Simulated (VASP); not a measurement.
Highest phonon frequency on the path of Al (fcc) against the volume, from finite displacements in a 4×4×4 supercell. Computed with LDA (Ceperley-Alder, Perdew-Zunger), VASP's LDA PAW potentials (set 64) (plane waves; VASP).  Fit ln ω as a straight line in ln V.

| V (Å³/atom) | ln(ω/cm⁻¹) |
|---|---|
| 15.765 | 5.8859 |
| 16.08 | 5.8542 |
| 16.395 | 5.8227 |
| 16.71 | 5.7915 |

**Question.** Fit the rows as the text says and predict the value at 15.449.

**Answer.** The slope is -1.62, a Grüneisen parameter of 1.62 for this mode. The line misses the rows by up to 0.0002 and gives 5.9189 at 15.449. The run gave 5.9187, -0.0002 from the line.

Runs of the series that failed, ran out of time, didn't relax or are held back are left out.

The compound is Al in the fcc structure.
